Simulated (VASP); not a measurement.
Input:

```
CELL_PARAMETERS angstrom
      2.01963    -3.49810     0.00000
      2.01963     3.49810     0.00000
      0.00000     0.00000     5.08015
ATOMIC_POSITIONS crystal
  Te 0.33333 0.66667 0.26332
  Te 0.66667 0.33333 0.73668
  Pt 0.00000 0.00000 0.00000
```

Level of theory: MS2 meta-GGA, VASP's PBE PAW potentials (set 64) (plane waves; VASP). Settings: 520 eV cut-off, 10×10×7 Γ-centred mesh, tetrahedra with Blöchl corrections, potentials Te Pt.

For a metal the tetrahedron method with Blöchl corrections gives inexact stress and forces.

### Question
Give the force on each atom (eV/Å).

### Answer

```tsv
atom	Fx	Fy	Fz
Te1	0.000	0.000	-0.052
Te2	0.000	0.000	0.052
Pt3	0.000	0.000	0.000
```

### Question
Give the stress tensor in GPa (positive for a compressed cell).

### Answer

```
-0.01   0.00   0.00
 0.00  -0.01   0.00
 0.00   0.00   0.03
```
The pressure is its mean diagonal, 0.00 GPa.

The compound is PtTe2 in the 1T layered structure. It was relaxed first.
